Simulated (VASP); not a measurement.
# LiZn12 (a cell with a defect): single point with PBEsol

LiZn12 (a cell with a defect):

```
Zn Li
1.0
     5.32000    0.00000    0.00000
    -3.99000    6.91088    0.00000
     0.00000    0.00000    4.93696
Zn Li
12 1
Direct
  0.94703 0.06964 0.10186
  0.16373 0.21310 0.58305
  0.95796 0.56855 0.14177
  0.25146 0.57120 0.59304
  0.30116 0.41024 0.11475
  0.34494 0.94425 0.29160
  0.65918 0.96297 0.67996
  0.67437 0.25953 0.44515
  0.61530 0.24940 0.93123
  0.72827 0.53970 0.70837
  0.43628 0.72612 0.99303
  0.73230 0.74568 0.31548
  0.14650 0.91230 0.79986
```

The cell was built by a generator and needn't be a form met in nature.

```
Program                : VASP 6.6.1
Task                   : single point
Functional             : PBEsol
Potentials or basis    : VASP PAW PBE potentials, release 64 (Zn, Li_sv)
Cutoff                 : 520 eV
k mesh                 : 3 × 2 × 3
Occupations            : fermi-dirac, width 0.05 eV
Spin                   : no spin polarisation
Dipole correction      : no
Further INCAR settings : ALGO = Fast; EDIFF = 1e-06; NBANDS = 86
```

```
Largest force          : 2.471 eV/Å
Band gap on the k mesh : none (metal or under the smearing width)
```

Forces in eV/Å, atoms in the order of the input:
```
Zn  -0.279  0.135  0.323
Zn   0.085  0.376  0.046
Zn  -0.371 -0.290  0.851
Zn  -0.474 -0.494 -1.115
Zn   0.426 -0.624  0.389
Zn  -0.536 -0.555 -0.510
Zn   0.109  0.755 -0.962
Zn   0.575  0.445 -0.422
Zn   0.099 -1.149  0.918
Zn  -0.710  0.570 -0.864
Zn  -0.409  0.816 -0.333
Zn   1.498  0.645  1.857
Li  -0.013 -0.632 -0.176
```

Levels at points of the mesh, in eV from the Fermi level:
```csv
k point,band 71,band 72,band 73,band 74,band 75,band 76
"(0.00, 0.00, 0.00)",-1.58,-1.14,-0.23,-0.01,0.45,0.54
"(0.00, 0.50, 0.00)",-2.74,-2.47,-1.82,0.08,0.68,1.11
```

It took 4.6 min on 1 thread of Intel(R) Xeon(R) Platinum 8488C (Sapphire Rapids) (shared host), peak memory 0.34 GiB.

Caveat: the k mesh is coarse (spacing up to 0.45 Å⁻¹), so the values aren't converged; the PAW data sets were made with another functional, which shifts forces and pressure a little.
